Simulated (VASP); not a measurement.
Input:

```
P
1.0
    1.67608    -5.31368     0.00000
    1.67608     5.31368     0.00000
    0.00000     0.00000     4.46358
P
4
Direct
  0.10170   0.89830   0.91940
  0.39830   0.60170   0.41940
  0.60170   0.39830   0.58060
  0.90803   0.11143   0.08060
```

Level of theory: PBE GGA, VASP's PBE PAW potentials (set 64) (plane waves; VASP). Settings: 400 eV cut-off, 6×6×5 Γ-centred mesh, Gaussian smearing of 0.050 eV, potentials P.

Task: Give the force on each atom (eV/Å).

Result: 
```tsv
atom	Fx	Fy	Fz
P1	0.038	0.218	-0.257
P2	0.256	-0.218	-0.244
P3	0.025	0.218	0.258
P4	-0.318	-0.218	0.243
```

Task: Give the stress tensor in GPa (positive for a compressed cell).

Result: 
```
-1.91  -0.27   0.67
-0.27  -0.59   0.00
 0.67   0.00  -1.92
```
The pressure is its mean diagonal, -1.47 GPa.

The compound is P in the black structure. The cell was not relaxed at this level, atoms are displaced from their ideal sites.
